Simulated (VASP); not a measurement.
All values below come from r2SCAN meta-GGA, VASP's PBE PAW potentials (set 64) (plane waves; VASP 6.6.1).

The input files of a VASP run:

INCAR:
```
# general
SYSTEM   =  GaN(110) slab
PREC     =  Normal
ENCUT    =  450
LREAL    =  F
LASPH    =  T

# electronic loop
EDIFF    =  1E-5
NELM     =  100
NELMIN   =  4
ALGO     =  Normal
LMAXMIX  =  4
LMIXTAU  =  T

# smearing
ISMEAR   =  0
SIGMA    =  0.05

# functional
METAGGA  =  R2SCAN

# ions
IBRION   =  2
NSW      =  120
ISIF     =  2
EDIFFG   =  -0.03

# output
LWAVE    =  T
LCHARG   =  F

# other
LDIPOL   =  T
IDIPOL   =  3
DIPOL    =  0.5 0.5 0.5
```

KPOINTS:
```
Automatic mesh
0
Gamma
5 6 1
0 0 0
```

File POSCAR:
```
GaN(110) slab
1
    4.5056190940    -0.0000000000    -0.0000000000
   -0.0000000000     3.1859541627     0.0000000000
    0.0000000000     0.0000000000    24.5101372458
Ga N
6 6
Direct
  0.9729146311   0.0000000000   0.6597649711
  0.5044324169   0.5000000000   0.5985262904
  0.9977008585   0.0000000000   0.5323435288
  0.4977008585   0.5000000000   0.4676564712
  0.0044324169   0.0000000000   0.4014737096
  0.4729146311   0.5000000000   0.3402350289
  0.2569220363   0.0000000000   0.5983976740
  0.7674557658   0.5000000000   0.6639536492
  0.2505742914   0.0000000000   0.4682106096
  0.7505742914   0.5000000000   0.5317893904
  0.2674557658   0.0000000000   0.3360463508
  0.7569220363   0.5000000000   0.4016023260
```

POTCAR, in this order: Ga_d N (PBE.64 set). Program: vasp_std.

Output of the run:

### OSZICAR
```
...
DAV:  14    -0.127715932700E+03   -0.12046E-04   -0.25349E-06  1008   0.171E-02    0.620E-04
DAV:  15    -0.127715939733E+03   -0.70324E-05   -0.17616E-06  1016   0.126E-02
   8 F= -.12771594E+03 E0= -.12771594E+03  d E =-.100251E-01
       N       E                     dE             d eps       ncg     rms          rms(c)
DAV:   1    -0.127713062442E+03    0.28703E-02   -0.11992E+00  1552   0.508E+00    0.127E-01
DAV:   2    -0.127716319255E+03   -0.32568E-02   -0.43623E-02  2024   0.145E+00    0.717E-02
DAV:   3    -0.127717395796E+03   -0.10765E-02   -0.34818E-03  1792   0.662E-01    0.512E-02
DAV:   4    -0.127717528168E+03   -0.13237E-03   -0.69775E-04  1600   0.461E-01    0.299E-02
DAV:   5    -0.127717779874E+03   -0.25171E-03   -0.53624E-04  2088   0.195E-01    0.900E-03
DAV:   6    -0.127717861120E+03   -0.81246E-04   -0.94226E-05  1520   0.990E-02    0.856E-03
DAV:   7    -0.127717777096E+03    0.84024E-04   -0.25845E-05  1208   0.460E-02    0.515E-03
DAV:   8    -0.127717812409E+03   -0.35313E-04   -0.10247E-05  1040   0.530E-02    0.175E-03
DAV:   9    -0.127717770155E+03    0.42254E-04   -0.16008E-05  1024   0.403E-02    0.146E-03
DAV:  10    -0.127717825406E+03   -0.55251E-04   -0.57709E-06   976   0.288E-02    0.807E-04
DAV:  11    -0.127717801371E+03    0.24035E-04   -0.40476E-06  1008   0.151E-02    0.509E-04
DAV:  12    -0.127717804224E+03   -0.28530E-05   -0.31136E-06   968   0.153E-02
   9 F= -.12771780E+03 E0= -.12771780E+03  d E =-.118896E-01
       N       E                     dE             d eps       ncg     rms          rms(c)
DAV:   1    -0.127717345226E+03    0.45614E-03   -0.15830E-01  1576   0.185E+00    0.460E-02
DAV:   2    -0.127717848896E+03   -0.50367E-03   -0.57804E-03  2032   0.538E-01    0.259E-02
DAV:   3    -0.127717950154E+03   -0.10126E-03   -0.48366E-04  1656   0.255E-01    0.183E-02
DAV:   4    -0.127718128056E+03   -0.17790E-03   -0.10845E-04  1544   0.168E-01    0.110E-02
DAV:   5    -0.127717948532E+03    0.17952E-03   -0.75997E-05  1424   0.832E-02    0.284E-03
DAV:   6    -0.127717938585E+03    0.99472E-05   -0.20292E-05  1048   0.308E-02
  10 F= -.12771794E+03 E0= -.12771794E+03  d E =-.120240E-01
       N       E                     dE             d eps       ncg     rms          rms(c)
DAV:   1    -0.127715602721E+03    0.23458E-02   -0.11941E+00  1536   0.448E+00    0.151E-01
DAV:   2    -0.127716553405E+03   -0.95068E-03   -0.43892E-02  1864   0.176E+00    0.910E-02
DAV:   3    -0.127718718704E+03   -0.21653E-02   -0.58916E-03  1624   0.583E-01    0.631E-02
DAV:   4    -0.127718760004E+03   -0.41300E-04   -0.76716E-04  1840   0.821E-01    0.398E-02
DAV:   5    -0.127719412207E+03   -0.65220E-03   -0.81692E-04  2168   0.315E-01    0.160E-02
DAV:   6    -0.127719503911E+03   -0.91704E-04   -0.32945E-04  1776   0.318E-01    0.100E-02
DAV:   7    -0.127719638889E+03   -0.13498E-03   -0.64749E-05  1616   0.709E-02    0.784E-03
DAV:   8    -0.127719546042E+03    0.92847E-04   -0.20401E-05  1136   0.730E-02    0.487E-03
DAV:   9    -0.127719567733E+03   -0.21691E-04   -0.37193E-05  1136   0.580E-02    0.181E-03
DAV:  10    -0.127719601200E+03   -0.33468E-04   -0.86341E-06   992   0.228E-02    0.158E-03
DAV:  11    -0.127719610133E+03   -0.89329E-05   -0.54168E-06   984   0.181E-02
  11 F= -.12771961E+03 E0= -.12771961E+03  d E =-.167155E-02
       N       E                     dE             d eps       ncg     rms          rms(c)
DAV:   1    -0.127719610951E+03   -0.97506E-05   -0.10287E-02  1536   0.417E-01    0.142E-02
DAV:   2    -0.127719330550E+03    0.28040E-03   -0.40905E-04  1696   0.170E-01    0.819E-03
DAV:   3    -0.127719480436E+03   -0.14989E-03   -0.72033E-05  1552   0.697E-02    0.589E-03
DAV:   4    -0.127719491733E+03   -0.11297E-04   -0.16774E-05  1008   0.832E-02    0.396E-03
DAV:   5    -0.127719602124E+03   -0.11039E-03   -0.14405E-05  1024   0.433E-02    0.161E-03
DAV:   6    -0.127719596671E+03    0.54529E-05   -0.65687E-06   992   0.375E-02
  12 F= -.12771960E+03 E0= -.12771960E+03  d E =-.165809E-02
       N       E                     dE             d eps       ncg     rms          rms(c)
DAV:   1    -0.127716671660E+03    0.29305E-02   -0.99202E-01  1576   0.465E+00    0.127E-01
DAV:   2    -0.127717826348E+03   -0.11547E-02   -0.38751E-02  1952   0.122E+00    0.601E-02
DAV:   3    -0.127720151312E+03   -0.23250E-02   -0.29548E-03  1712   0.565E-01    0.455E-02
DAV:   4    -0.127720154323E+03   -0.30106E-05   -0.64618E-04  1536   0.320E-01    0.277E-02
DAV:   5    -0.127720875217E+03   -0.72089E-03   -0.47372E-04  1712   0.240E-01    0.104E-02
DAV:   6    -0.127720979800E+03   -0.10458E-03   -0.16098E-04  1792   0.826E-02    0.963E-03
DAV:   7    -0.127720967123E+03    0.12677E-04   -0.19514E-05  1128   0.578E-02    0.566E-03
DAV:   8    -0.127720949188E+03    0.17935E-04   -0.31905E-05  1168   0.345E-02    0.278E-03
DAV:   9    -0.127721010000E+03   -0.60812E-04   -0.12370E-05  1000   0.268E-02    0.175E-03
DAV:  10    -0.127720959667E+03    0.50333E-04   -0.38351E-06   992   0.167E-02    0.717E-04
DAV:  11    -0.127721007934E+03   -0.48267E-04   -0.24340E-06   976   0.150E-02    0.460E-04
DAV:  12    -0.127721012651E+03   -0.47175E-05   -0.17548E-06   960   0.104E-02
  13 F= -.12772101E+03 E0= -.12772101E+03  d E =-.141598E-02
       N       E                     dE             d eps       ncg     rms          rms(c)
DAV:   1    -0.127720749967E+03    0.25797E-03   -0.88623E-02  1600   0.139E+00    0.382E-02
DAV:   2    -0.127720850908E+03   -0.10094E-03   -0.34797E-03  1912   0.371E-01    0.178E-02
DAV:   3    -0.127721095711E+03   -0.24480E-03   -0.30406E-04  1672   0.188E-01    0.134E-02
DAV:   4    -0.127721136056E+03   -0.40344E-04   -0.64956E-05  1440   0.100E-01    0.856E-03
DAV:   5    -0.127721162634E+03   -0.26578E-04   -0.45809E-05  1248   0.767E-02    0.309E-03
DAV:   6    -0.127721126059E+03    0.36575E-04   -0.19873E-05  1024   0.333E-02    0.259E-03
DAV:   7    -0.127721139117E+03   -0.13058E-04   -0.51366E-06   960   0.314E-02    0.149E-03
DAV:   8    -0.127721104525E+03    0.34592E-04   -0.54890E-06   976   0.193E-02    0.104E-03
DAV:   9    -0.127721099395E+03    0.51305E-05   -0.32118E-06   960   0.158E-02
  14 F= -.12772110E+03 E0= -.12772110E+03  d E =-.150272E-02
       N       E                     dE             d eps       ncg     rms          rms(c)
DAV:   1    -0.127718429407E+03    0.26751E-02   -0.72436E-01  1552   0.393E+00    0.124E-01
DAV:   2    -0.127719153260E+03   -0.72385E-03   -0.30297E-02  1904   0.114E+00    0.517E-02
DAV:   3    -0.127721425440E+03   -0.22722E-02   -0.30355E-03  1608   0.571E-01    0.365E-02
DAV:   4    -0.127721432994E+03   -0.75540E-05   -0.51829E-04  1632   0.369E-01    0.242E-02
DAV:   5    -0.127721743393E+03   -0.31040E-03   -0.32486E-04  2120   0.142E-01    0.113E-02
DAV:   6    -0.127721860157E+03   -0.11676E-03   -0.10436E-04  1384   0.664E-02    0.588E-03
DAV:   7    -0.127721910418E+03   -0.50261E-04   -0.19094E-05  1072   0.533E-02    0.322E-03
DAV:   8    -0.127721855793E+03    0.54625E-04   -0.17092E-05  1056   0.395E-02    0.206E-03
DAV:   9    -0.127721849796E+03    0.59969E-05   -0.10362E-05   992   0.292E-02
  15 F= -.12772185E+03 E0= -.12772185E+03  d E =-.750401E-03
       N       E                     dE             d eps       ncg     rms          rms(c)
DAV:   1    -0.127721850441E+03    0.53518E-05   -0.56076E-03  1544   0.347E-01    0.109E-02
DAV:   2    -0.127721741753E+03    0.10869E-03   -0.26436E-04  1816   0.107E-01    0.446E-03
DAV:   3    -0.127721782124E+03   -0.40371E-04   -0.37001E-05  1216   0.614E-02    0.334E-03
DAV:   4    -0.127721840524E+03   -0.58400E-04   -0.10808E-05  1000   0.418E-02    0.233E-03
DAV:   5    -0.127721895476E+03   -0.54952E-04   -0.71287E-06   992   0.231E-02    0.979E-04
DAV:   6    -0.127721892597E+03    0.28792E-05   -0.49036E-06   976   0.202E-02
  16 F= -.12772189E+03 E0= -.12772189E+03  d E =-.793202E-03
```

**OUTCAR**
```
------------------------ aborting loop because EDIFF is reached ----------------------------------------
  FORCE on cell =-STRESS in cart. coord.  units (eV):
  Direction    XX          YY          ZZ          XY          YZ          ZX
  --------------------------------------------------------------------------------------
  Total       -0.8257754      0.6514128     -0.9822009      0.0000000      0.0000000      0.0000000
  in kB       -3.7603893      2.9663825     -4.4727146      0.0000000      0.0000000      0.0000000
  external PRESSURE =      -1.7555738 kB  Pullay stress =       0.0000000 kB
  volume of cell :      351.84
      direct lattice vectors                 reciprocal lattice vectors
     4.505619094  0.000000000  0.000000000     0.221945082  0.000000000  0.000000000
     0.000000000  3.185954163  0.000000000     0.000000000  0.313877711  0.000000000
     0.000000000  0.000000000 24.510137246     0.000000000  0.000000000  0.040799445
 POSITION                                       TOTAL-FORCE (eV/Angst)
 -----------------------------------------------------------------------------------
      4.32266      0.00000     16.03245         0.011703      0.000000     -0.020490
      2.27995      1.59298     14.69611        -0.019001      0.000000      0.014579
      0.03553      0.00000     13.03209         0.006036      0.000000     -0.003488
      2.28834      1.59298     11.47805         0.006036      0.000000      0.003488
      0.02714      0.00000      9.81403        -0.019001      0.000000     -0.014579
      2.06985      1.59298      8.47768         0.011703      0.000000      0.020490
      1.17274      0.00000     14.65615         0.015130      0.000000     -0.009070
      3.42037      1.59298     16.26573         0.006894      0.000000     -0.009871
      1.15921      0.00000     11.45034        -0.020761      0.000000      0.013415
      3.41202      1.59298     13.05980        -0.020761      0.000000     -0.013415
      1.16756      0.00000      8.24441         0.006894      0.000000      0.009871
      3.42555      1.59298      9.85399         0.015130      0.000000      0.009070
 -----------------------------------------------------------------------------------
    total drift:                                0.253827      0.000000      0.000259
  FREE ENERGIE OF THE ION-ELECTRON SYSTEM (eV)
  ---------------------------------------------------
  free  energy   TOTEN  =      -127.7218925966 eV

  energy  without entropy=     -127.7218925966  energy(sigma->0) =     -127.72189260

 reached required accuracy - stopping structural energy minimisation
```
(Selected blocks of OUTCAR.)

CONTCAR:
```
GaN(110) slab
   1.00000000000000
     4.5056190940000000    0.0000000000000000    0.0000000000000000
     0.0000000000000000    3.1859541626999999    0.0000000000000000
     0.0000000000000000    0.0000000000000000   24.5101372457999993
  Ga              N
     6     6
Direct
     0.9593923138269862    0.0000000000000000    0.6541151655971720
     0.5060244460783468    0.5000000000000000    0.5995931131110250
     0.0078852445428607    0.0000000000000000    0.5317019034916479
     0.5078852445428608    0.5000000000000000    0.4682980965083520
     0.0060244460783469    0.0000000000000000    0.4004068868889751
     0.4593923138269862    0.5000000000000000    0.3458848344028282
     0.2602839670179619    0.0000000000000000    0.5979626415291925
     0.7591334307544139    0.5000000000000000    0.6636327521428190
     0.2572805977794234    0.0000000000000000    0.4671674045625255
     0.7572805977794235    0.5000000000000000    0.5328325954374745
     0.2591334307544140    0.0000000000000000    0.3363672478571810
     0.7602839670179621    0.5000000000000000    0.4020373584708072
```

**OUTCAR**
```
 val. band max:       -1.6761935508   @ k =   0.2000   0.0000   0.0000

 cond. band min:       0.2562767741   @ k =   0.0000   0.0000   0.0000


 Fermi energy:        -1.3951687523

 k-point     1 :       0.0000    0.0000    0.0000
  band No.  band energies     occupation
      1     -18.3767      2.00000
      2     -18.0414      2.00000
      3     -17.6113      2.00000
      4     -17.3602      2.00000
      5     -17.3179      2.00000
      6     -17.3165      2.00000
      7     -15.7289      2.00000
      8     -15.7240      2.00000
      9     -15.7236      2.00000
     10     -15.7196      2.00000
     11     -15.6439      2.00000
     12     -15.6369      2.00000
     13     -15.6136      2.00000
     14     -15.5788      2.00000
     15     -15.5600      2.00000
     16     -15.5085      2.00000
     17     -15.5072      2.00000
     18     -15.4928      2.00000
     19     -15.4655      2.00000
     20     -15.4456      2.00000
     21     -15.3997      2.00000
     22     -15.3581      2.00000
     23     -15.3517      2.00000
     24     -15.3508      2.00000
     25     -15.3435      2.00000
     26     -15.3396      2.00000
     27     -15.3247      2.00000
     28     -15.3077      2.00000
     29     -15.2514      2.00000
     30     -15.1986      2.00000
     31     -15.1919      2.00000
     32     -15.1819      2.00000
     33     -14.6270      2.00000
     34     -13.8742      2.00000
     35     -13.6728      2.00000
     36     -13.5685      2.00000
     37      -7.8593      2.00000
     38      -7.4781      2.00000
     39      -6.9982      2.00000
     40      -6.2074      2.00000
     41      -5.3330      2.00000
     42      -5.3118      2.00000
     43      -4.7367      2.00000
     44      -4.4162      2.00000
     45      -4.1946      2.00000
     46      -3.9648      2.00000
     47      -3.2202      2.00000
     48      -3.2031      2.00000
     49      -3.0561      2.00000
     50      -2.4118      2.00000
     51      -2.0118      2.00000
...
```

At this cut-off the stress carries a Pulay error, which pulls relaxed volumes low.

The cell is a thin slab with vacuum, built from GaN (zinc blende, a metastable form; wurtzite is the usual one): (110) face.
